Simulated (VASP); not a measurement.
Computed with rev-vdW-DF2, VASP's PBE PAW potentials (set 64) (plane waves; VASP).

VASP input:

### KPOINTS
```
k-points along high-symmetry lines
8
Line-mode
Reciprocal
  0.000000   0.000000   0.000000 ! GAMMA
 -0.500000   0.500000   0.000000 ! Y

 -0.500000   0.500000   0.000000 ! Y
 -0.337048   0.662952   0.000000 ! C_0

  0.337048   0.337048   0.000000 ! SIGMA_0
  0.000000   0.000000   0.000000 ! GAMMA

  0.000000   0.000000   0.000000 ! GAMMA
  0.000000   0.000000   0.500000 ! Z

  0.000000   0.000000   0.500000 ! Z
  0.337048   0.337048   0.500000 ! A_0

 -0.337048   0.662952   0.500000 ! E_0
 -0.500000   0.500000   0.500000 ! T

 -0.500000   0.500000   0.500000 ! T
 -0.500000   0.500000   0.000000 ! Y

  0.000000   0.000000   0.000000 ! GAMMA
 -0.000000   0.500000   0.000000 ! S

 -0.000000   0.500000   0.000000 ! S
 -0.000000   0.500000   0.500000 ! R

 -0.000000   0.500000   0.500000 ! R
  0.000000   0.000000   0.500000 ! Z

  0.000000   0.000000   0.500000 ! Z
 -0.500000   0.500000   0.500000 ! T
```

**INCAR**
```
AGGAC  =  0.0
ALGO  =  Normal
EDIFF  =  1E-7
ENCUT  =  520
GGA  =  MK
ICHARG  =  11
ISMEAR  =  0
LASPH  =  .TRUE.
LCHARG  =  .FALSE.
LMAXMIX  =  4
LORBIT  =  11
LREAL  =  .FALSE.
LUSE_VDW  =  .TRUE.
LWAVE  =  .FALSE.
NELM  =  100
PARAM1  =  0.1234568
PARAM2  =  0.7114
PREC  =  Accurate
SIGMA  =  0.05
SYSTEM  =  Ga
ZAB_VDW  =  -1.8867
```

File POSCAR:
```
Ga
1
    2.2419916855    -3.8476830660     0.0000000000
    2.2419916855     3.8476830660     0.0000000000
    0.0000000000     0.0000000000     4.5963972904
Ga
4
Direct
  0.1557183387   0.8442816613   0.9173109220
  0.3442816613   0.6557183387   0.4173109220
  0.6557183387   0.3442816613   0.5826890780
  0.8442816613   0.1557183387   0.0826890780
```

POTCAR, in this order: Ga_d (PBE.64 set). Program: vasp_std. Read from the step before: CHGCAR.

Output

### OSZICAR
```
       N       E                     dE             d eps       ncg     rms          rms(c)
DAV:   1     0.372650813753E+03    0.37265E+03   -0.26437E+04  5502   0.319E+03
DAV:   2     0.439668817257E+02   -0.32868E+03   -0.32346E+03  5690   0.573E+02
DAV:   3     0.363726601622E+01   -0.40330E+02   -0.39716E+02  6037   0.153E+02
DAV:   4     0.233521210633E+01   -0.13021E+01   -0.12759E+01  6370   0.308E+01
DAV:   5     0.230714036666E+01   -0.28072E-01   -0.27979E-01  6497   0.446E+00
DAV:   6     0.230572918360E+01   -0.14112E-02   -0.14109E-02  7976   0.908E-01
DAV:   7     0.230571431283E+01   -0.14871E-04   -0.14871E-04  6749   0.915E-02
DAV:   8     0.230571372434E+01   -0.58850E-06   -0.58772E-06  7944   0.162E-02
DAV:   9     0.230571371878E+01   -0.55607E-08   -0.63888E-08  4190   0.175E-03
   1 F= 0.23057137E+01 E0= 0.23067392E+01  d E =-.205095E-02
```

### OUTCAR
```
 val. band max:        4.6473216675   @ k =   0.2407   0.2407   0.0000

 cond. band min:       4.7263141001   @ k =   0.1926   0.1926   0.0000



 k-point     1 :       0.0000    0.0000    0.0000
  band No.  band energies     occupation
      1     -10.3829      2.00000
      2     -10.3679      2.00000
      3     -10.3328      2.00000
      4     -10.3223      2.00000
      5     -10.3159      2.00000
      6     -10.2836      2.00000
      7     -10.2252      2.00000
      8     -10.1781      2.00000
      9     -10.1447      2.00000
     10     -10.1286      2.00000
     11     -10.1272      2.00000
     12     -10.1223      2.00000
     13     -10.1044      2.00000
     14     -10.0782      2.00000
     15     -10.0456      2.00000
     16      -9.9977      2.00000
     17      -9.9506      2.00000
     18      -9.9466      2.00000
     19      -9.9110      2.00000
     20      -9.8439      2.00000
     21      -6.1536      2.00000
     22       0.4101      2.00000
     23       0.9562      2.00000
     24       3.1830      2.00000
     25       3.2421      2.00000
     26       4.0890      2.00000
     27       5.7188      0.00000
     28       5.8300      0.00000
     29       6.0113      0.00000
     30       9.8009      0.00000
     31      10.0536      0.00000

 k-point     2 :      -0.0714    0.0714    0.0000
  band No.  band energies     occupation
      1     -10.3855      2.00000
      2     -10.3660      2.00000
      3     -10.3302      2.00000
      4     -10.3277      2.00000
      5     -10.3144      2.00000
      6     -10.2856      2.00000
      7     -10.2299      2.00000
      8     -10.1811      2.00000
      9     -10.1589      2.00000
     10     -10.1494      2.00000
     11     -10.1050      2.00000
     12     -10.1002      2.00000
     13     -10.0995      2.00000
     14     -10.0785      2.00000
     15     -10.0399      2.00000
     16     -10.0015      2.00000
     17      -9.9508      2.00000
     18      -9.9478      2.00000
...
```

The density is held fixed in this step, so its total energy and stress have no physical meaning.

The crystal is Ga in the alpha structure, relaxed first. It is a metal: the band edges printed above are only the highest filled and lowest empty levels at the k-points of this path, and their difference is no band gap.
